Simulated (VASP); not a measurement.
# Ti2Ga3 (Pmmm) in VASP: a series of runs, part 2 of 2

VASP 6.6.1.

**4. Relaxation of cell and atoms, PBE**

This run uses another cell than the first one, of 19.37 Å³/atom.

INCAR reads:

```
PREC = Accurate ; ENCUT = 600
EDIFF = 1E-7 ; ISMEAR = 0
SIGMA = 0.1 ; LREAL = F
LASPH = T ; NELM = 100
ALGO = Normal ; ISIF = 3
LWAVE = F ; LCHARG = F
GGA = PE ; IBRION = 2
NSW = 90 ; EDIFFG = -0.04
```

KPOINTS reads:

```
regular mesh
0
Gamma
  4 4 4
```

POSCAR reads:

```
Ti2Ga3
1.0
    3.9505814500      0.0000000000      0.0000000000
    0.0000000000      4.1090493200      0.0000000000
    0.0000000000      0.0000000000      5.9650597700
Ti Ga
2 3
Direct
    0.5000000000      0.5000000000      0.0000000000
    0.5000000000      0.0000000000      0.0000000000
    0.0000000000      0.0000000000      0.3483956400
    0.0000000000      0.0000000000      0.6516043600
    0.0000000000      0.0000000000      0.0000000000
```

Potentials or basis: VASP PAW PBE potentials, release 64 (Ti_sv, Ga_d).

On the command line:

```console
$ cat potpaw_PBE.64/Ti_sv/POTCAR potpaw_PBE.64/Ga_d/POTCAR > POTCAR
$ mpirun -np 1 vasp_std > vasp.out
```

OUTCAR:

```text
PREC = Accurate
   ENCUT = 600
   EDIFF = 1E-7
   ISMEAR = 0
   LREAL = F
   LASPH = T
   NELM = 100
   ISIF = 3
   GGA = PE
   IBRION = 2
   NSW = 90
   EDIFFG = -0.04

 ion  position               nearest neighbor table
   1  0.500  0.500  0.000-   2 2.05   2 2.05   5 2.85   5 2.85   5 2.85   5 2.85
   2  0.500  0.000  0.000-   5 1.98   5 1.98   1 2.05   1 2.05   4 2.87   3 2.87   4 2.87   3 2.87

   3  0.000  0.000  0.348-   4 1.81   5 2.08   2 2.87   2 2.87
   4  0.000  0.000  0.652-   3 1.81   5 2.08   2 2.87   2 2.87
   5  0.000  0.000  0.000-   2 1.98   2 1.98   4 2.08   3 2.08   1 2.85   1 2.85   1 2.85   1 2.85

  LATTYP: Found a simple orthorhombic cell.
 ALAT       =     3.9505814500
 B/A-ratio  =     1.0401125434
 C/A-ratio  =     1.5099194500

  Lattice vectors:

 A1 = (   3.9505814500,   0.0000000000,   0.0000000000)
 A2 = (   0.0000000000,   4.1090493200,   0.0000000000)
 A3 = (   0.0000000000,   0.0000000000,   5.9650597700)

Analysis of symmetry for initial positions (statically):
=====================================================================
 Subroutine PRICEL returns:
 Original cell was already a primitive cell.

 Routine SETGRP: Setting up the symmetry group for a
 simple orthorhombic supercell.

 Subroutine GETGRP returns: Found  8 space group operations
 (whereof  8 operations were pure point group operations)
 out of a pool of  8 trial point group operations.

The static configuration has the point symmetry D_2h.

[... 166 lines left out ...]
  free energy    TOTEN  =       -10.88152085 eV

  energy without entropy =      -10.86044251  energy(sigma->0) =      -10.87098168

 E-fermi :   5.5609     XC(G=0): -10.2566

 val. band max:        5.5472088404   @ k =   0.0000   0.2500   0.0000
 cond. band min:       5.5663830475   @ k =   0.5000   0.2500   0.2500
 fundamental gap:      0.0191742071
 Fermi energy:         5.5608615434

 k-point     1 :       0.0000    0.0000    0.0000
  band No.  band energies     occupation
      1     -51.1494      2.00000
      2     -49.6384      2.00000
      3     -29.2613      2.00000
      4     -27.5797      2.00000
      5     -27.3081      2.00000
      6     -26.6678      2.00000
[... 1061 lines left out ...]
  FREE ENERGIE OF THE ION-ELECTRON SYSTEM (eV)
  ---------------------------------------------------
  free  energy   TOTEN  =       -17.4160917674 eV

  energy  without entropy=      -17.3875192157  energy(sigma->0) =      -17.40180549

[... ionic steps 4 to 19 ...]

--------------------------------------- Ionic step       20  -------------------------------------------

 number of electron      62.9999865 magnetization

------------------------ aborting loop because EDIFF is reached ----------------------------------------
[... 73 lines left out ...]
--------------------------------------- Ionic step       22  -------------------------------------------

 number of electron      63.0000040 magnetization

 Free energy of the ion-electron system (eV)
  ---------------------------------------------------
  ext. energy  EPLUGINS =         0.00000000
  ---------------------------------------------------
  free energy    TOTEN  =       -18.99691805 eV

  energy without entropy =      -18.97303594  energy(sigma->0) =      -18.98497700

 E-fermi :   2.0823     XC(G=0):  -8.0958

 val. band max:        2.0714357702   @ k =   0.2500   0.2500   0.2500
 cond. band min:       2.1023789355   @ k =   0.2500   0.5000   0.0000
 fundamental gap:      0.0309431653
 Fermi energy:         2.0822532681

 k-point     1 :       0.0000    0.0000    0.0000
  band No.  band energies     occupation
      1     -54.8145      2.00000
      2     -53.9298      2.00000
      3     -32.0452      2.00000
      4     -31.2363      2.00000
      5     -31.1860      2.00000
      6     -30.4170      2.00000
[... 983 lines left out ...]
  FREE ENERGIE OF THE ION-ELECTRON SYSTEM (eV)
  ---------------------------------------------------
  free  energy   TOTEN  =       -18.9969180528 eV

  energy  without entropy=      -18.9730359426  energy(sigma->0) =      -18.98497700

 reached required accuracy - stopping structural energy minimisation
```

OSZICAR:

```text
N       E                     dE             d eps       ncg     rms          rms(c)
DAV:   1     0.711139112212E+03    0.71114E+03   -0.34685E+04  2099   0.311E+03
DAV:   2     0.100205113022E+03   -0.61093E+03   -0.59866E+03  2022   0.727E+02
DAV:   3    -0.206875014114E+01   -0.10227E+03   -0.98102E+02  2780   0.231E+02
[... 375 lines left out ...]
DAV:   6    -0.189969031522E+02   -0.37424E-04   -0.69023E-04  2656   0.159E-01    0.674E-02
DAV:   7    -0.189969172033E+02   -0.14051E-04   -0.11180E-04  2865   0.847E-02    0.266E-02
DAV:   8    -0.189969180549E+02   -0.85159E-06   -0.43730E-05  2826   0.642E-02    0.778E-03
DAV:   9    -0.189969182097E+02   -0.15483E-06   -0.10292E-05  2817   0.204E-02    0.374E-03
DAV:  10    -0.189969180457E+02    0.16404E-06   -0.11477E-06  2515   0.634E-03    0.126E-03
DAV:  11    -0.189969180528E+02   -0.71268E-08   -0.14822E-07  1716   0.364E-03
  22 F= -.18996918E+02 E0= -.18984977E+02  d E =-.150974E+00
```

CONTCAR:

```text
Ti2Ga3
   1.00000000000000
     4.9648733153524613    0.0000000000000000    0.0000000000000000
    -0.0000000000000000    4.4447967038166549    0.0000000000000000
     0.0000000000000000    0.0000000000000000    7.2736647796108347
  Ti              Ga
     2     3
Direct
     0.5000000000000000    0.5000000000000000    0.0000000000000000
     0.5000000000000000    1.0000000000000000    0.0000000000000000
     0.0000000000000000    0.0000000000000000    0.3276740458704783
     0.0000000000000000    0.0000000000000000    0.6723259541295217
     0.0000000000000000    1.0000000000000000    0.0000000000000000

  0.00000000E+00  0.00000000E+00  0.00000000E+00
  0.00000000E+00  0.00000000E+00  0.00000000E+00
  0.00000000E+00  0.00000000E+00  0.00000000E+00
  0.00000000E+00  0.00000000E+00  0.00000000E+00
  0.00000000E+00  0.00000000E+00  0.00000000E+00
```

Wall time 19 min (1 thread of Intel Xeon 6975P-C (Granite Rapids), shared host); peak memory 0.29 GiB.

Results:

- Free energy: -18.9969 eV
- Relaxed volume: 32.10 Å³/atom
- Relaxed cell: a = 4.965 Å, b = 4.445 Å, c = 7.274 Å, α = 90.00°, β = 90.00°, γ = 90.00°
- Space group after relaxing (to 0.1 Å): Pmmm (No. 47)
- Energy gained by relaxing: 1623.1 meV/atom
- Ionic steps: 22
- Pressure after relaxing: -0.1 GPa
- Largest force after relaxing: 0.013 eV/Å
- Band gap on the k mesh: zero (an odd number of electrons rules out a gap without spin polarisation)

Forces in eV/Å, atoms in the order of the input:
```
Ti   0.000  0.000  0.000
Ti   0.000  0.000  0.000
Ga   0.000  0.000  0.013
Ga   0.000  0.000 -0.013
Ga   0.000  0.000  0.000
```

Stress tensor (GPa, compression positive):
```
 0.11  0.00  0.00
 0.00 -0.16  0.00
 0.00  0.00 -0.17
```

Step by step:
| step | energy change (eV) | largest force (eV/Å) | pressure (GPa) | volume (Å³) |
| --- | --- | --- | --- | --- |
| 1 | 0.0000 | 11.2127 | 54.14 | 96.83 |
| 2 | -6.4205 | 2.4099 | -0.74 | 216.75 |
| 3 | -6.5346 | 2.5071 | -0.47 | 209.98 |
| 4 | -6.6256 | 2.5979 | -0.20 | 204.30 |
| 5 | -6.9637 | 3.6440 | 4.05 | 162.82 |
| 6 | -6.8908 | 3.2277 | 1.88 | 178.65 |
| 7 | -7.4888 | 0.3593 | -1.03 | 195.65 |
| 8 | -7.4929 | 0.5221 | -0.84 | 193.35 |
| 9 | -7.4931 | 0.4999 | -0.87 | 193.65 |
| 10 | -7.5438 | 0.5679 | -0.43 | 188.19 |
| 11 | -7.6004 | 0.8121 | 1.22 | 172.45 |
| 12 | -7.6204 | 0.8193 | 1.26 | 171.25 |
| 13 | -7.6809 | 0.8219 | 1.42 | 167.64 |
| 14 | -7.7929 | 0.7058 | 1.81 | 160.51 |
| 15 | -7.7953 | 0.7625 | 3.57 | 146.55 |
| 16 | -7.8388 | 0.5394 | 2.13 | 155.99 |
| 17 | -7.8649 | 0.1125 | 2.58 | 151.25 |
| 18 | -7.9513 | 0.4042 | 2.26 | 151.03 |
| 19 | -7.9644 | 0.7708 | 2.17 | 150.88 |
| 20 | -8.0318 | 0.5559 | 1.53 | 153.27 |
| 21 | -8.1147 | 0.0354 | 0.05 | 159.86 |
| 22 | -8.1154 | 0.0130 | -0.08 | 160.51 |

Final structure:
```
Ti Ga
1.0
     4.96487    0.00000    0.00000
     0.00000    4.44480    0.00000
     0.00000    0.00000    7.27366
Ti Ga
2 3
Direct
  0.50000 0.50000 0.00000
  0.50000 0.00000 0.00000
  0.00000 0.00000 0.32767
  0.00000 0.00000 0.67233
  0.00000 0.00000 0.00000
```

Levels at points of the mesh, in eV from the Fermi level:
| k point | band 29 | band 30 | band 31 | band 32 | band 33 | band 34 |
| --- | --- | --- | --- | --- | --- | --- |
| (0.00, 0.00, 0.00) | -1.33 | -0.74 | -0.22 | -0.17 | 0.43 | 1.09 |
| (0.50, 0.00, 0.00) | -1.56 | -1.28 | -0.62 | 0.08 | 0.68 | 1.57 |
| (0.00, 0.50, 0.00) | -0.22 | 0.16 | 0.43 | 0.60 | 0.63 | 0.93 |
| (0.50, 0.50, 0.00) | -0.24 | 0.13 | 0.18 | 0.26 | 0.47 | 0.57 |
| (0.00, 0.00, 0.50) | -1.41 | -1.35 | -0.48 | -0.43 | 0.42 | 0.85 |
| (0.50, 0.00, 0.50) | -1.53 | -1.29 | -1.16 | -1.03 | -0.22 | 1.13 |
| (0.00, 0.50, 0.50) | -1.19 | -0.97 | 0.24 | 0.44 | 0.71 | 0.78 |
| (0.50, 0.50, 0.50) | -0.83 | -0.80 | -0.74 | 0.39 | 0.41 | 0.66 |

Caveat: the k points lie up to 0.35 Å⁻¹ apart in the final cell, too coarse for converged energies and pressures of a metal; the volume moved by over 15 % at a fixed basis, so the end points are rough.

**5. The runs side by side**

| task | cell | k mesh | cutoff (eV) | gap on the mesh (eV) | pressure (GPa) | largest force (eV/Å) |
| --- | --- | --- | --- | --- | --- | --- |
| single point | a = 4.390, b = 4.955, c = 7.413 Å, 5 atoms, atomic positions A | 8 × 8 × 6 | 520 | none | 0.1 | 0.01 |
| single point | a = 4.967, b = 4.432, c = 7.248 Å, 5 atoms, atomic positions B | 4 × 4 × 4 | 520 | none | 0.3 | 0.01 |
| relaxation of cell and atoms | relaxed from a = 3.951, b = 4.109, c = 5.965 Å, 5 atoms, atomic positions C | 4 × 4 × 4 | 600 | none | -0.1 | 0.01 |

Alike in all rows: level PBE; potentials or basis VASP PAW PBE potentials, release 64 (Ti_sv, Ga_d); no spin polarisation; smearing gaussian 0.1 eV.

Caveats: some runs use coarse meshes; the volume moved by over 15 % at a fixed basis, so the end points are rough (at least some runs).

Total energies depend on the potentials used, so only differences within one code and one set of settings carry meaning.

The gap in the log of VASP goes by the Fermi energy; the results here count the filled bands.